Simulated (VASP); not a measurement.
Computed with revPBE GGA, VASP's PBE PAW potentials (set 64) (plane waves; VASP).

Input for VASP

INCAR:
```
SYSTEM = EuS
PREC = Accurate
ENCUT = 520
EDIFF = 1E-7
NELM = 100
ALGO = Normal
LREAL = .FALSE.
LASPH = .TRUE.
ISMEAR = 0
SIGMA = 0.05
GGA = RE
LMAXMIX = 6
LWAVE = .FALSE.
LCHARG = .FALSE.
ISIF = 2
```

File POSCAR:
```
EuS
1.0
  0.0000000000   2.9667452620   2.9667452620
  2.9667452620   0.0000000000   2.9667452620
  2.9667452620   2.9667452620   0.0000000000
Eu S
1 1
direct
  0.0000000000   0.0000000000   0.0000000000
  0.5000000000   0.5000000000   0.5000000000
```

KPOINTS:
```
Automatic mesh
0
Gamma
8 8 8
0 0 0
```

POTCAR, in this order: Eu_2 S (PBE.64 set). Program: vasp_std.

The resulting files:

File OSZICAR:
```
       N       E                     dE             d eps       ncg     rms          rms(c)
DAV:   1     0.661783514392E+02    0.66178E+02   -0.58745E+03   686   0.111E+03
DAV:   2    -0.400232901972E+01   -0.70181E+02   -0.65821E+02   952   0.275E+02
DAV:   3    -0.102165585311E+02   -0.62142E+01   -0.60990E+01  1026   0.632E+01
DAV:   4    -0.103277073358E+02   -0.11115E+00   -0.11053E+00  1028   0.741E+00
DAV:   5    -0.103311331547E+02   -0.34258E-02   -0.34225E-02  1044   0.118E+00    0.129E+01
DAV:   6    -0.100300904715E+02    0.30104E+00   -0.91243E-01  1020   0.568E+00    0.917E+00
DAV:   7    -0.100542941651E+02   -0.24204E-01   -0.18967E-01  1108   0.296E+00    0.318E+00
DAV:   8    -0.100615997324E+02   -0.73056E-02   -0.24822E-02   872   0.111E+00    0.129E-01
DAV:   9    -0.100624438730E+02   -0.84414E-03   -0.14300E-03   948   0.343E-01    0.154E-01
DAV:  10    -0.100631128829E+02   -0.66901E-03   -0.13140E-03   796   0.243E-01    0.999E-02
DAV:  11    -0.100630872710E+02    0.25612E-04   -0.22520E-04  1001   0.123E-01    0.127E-02
DAV:  12    -0.100630893035E+02   -0.20325E-05   -0.77386E-06   826   0.229E-02    0.152E-02
DAV:  13    -0.100630896040E+02   -0.30051E-06   -0.18737E-06   993   0.139E-02    0.516E-03
DAV:  14    -0.100630897671E+02   -0.16311E-06   -0.10793E-06  1030   0.606E-03    0.101E-03
DAV:  15    -0.100630898097E+02   -0.42615E-07   -0.26765E-08   562   0.144E-03
   1 F= -.10063090E+02 E0= -.10063090E+02  d E =-.571010E-16
```

### OUTCAR
```
------------------------ aborting loop because EDIFF is reached ----------------------------------------
  FORCE on cell =-STRESS in cart. coord.  units (eV):
  Direction    XX          YY          ZZ          XY          YZ          ZX
  --------------------------------------------------------------------------------------
  Total       -0.0005102     -0.0005102     -0.0005102      0.0000000      0.0000000     -0.0000000
  in kB       -0.0156531     -0.0156531     -0.0156531      0.0000000      0.0000000     -0.0000000
  external PRESSURE =      -0.0156531 kB  Pullay stress =       0.0000000 kB
  volume of cell :       52.22
      direct lattice vectors                 reciprocal lattice vectors
     0.000000000  2.966745262  2.966745262    -0.168534861  0.168534861  0.168534861
     2.966745262  0.000000000  2.966745262     0.168534861 -0.168534861  0.168534861
     2.966745262  2.966745262  0.000000000     0.168534861  0.168534861 -0.168534861
  FREE ENERGIE OF THE ION-ELECTRON SYSTEM (eV)
  ---------------------------------------------------
  free  energy   TOTEN  =       -10.0630898097 eV

  energy  without entropy=      -10.0630898097  energy(sigma->0) =      -10.06308981
```
(Selected blocks of OUTCAR.)

The 4f electrons are frozen in the core of the lanthanide potential, so 4f levels, which can set the real gap, and their magnetism are missing.

The compound is EuS in the rock salt structure. It was relaxed first.
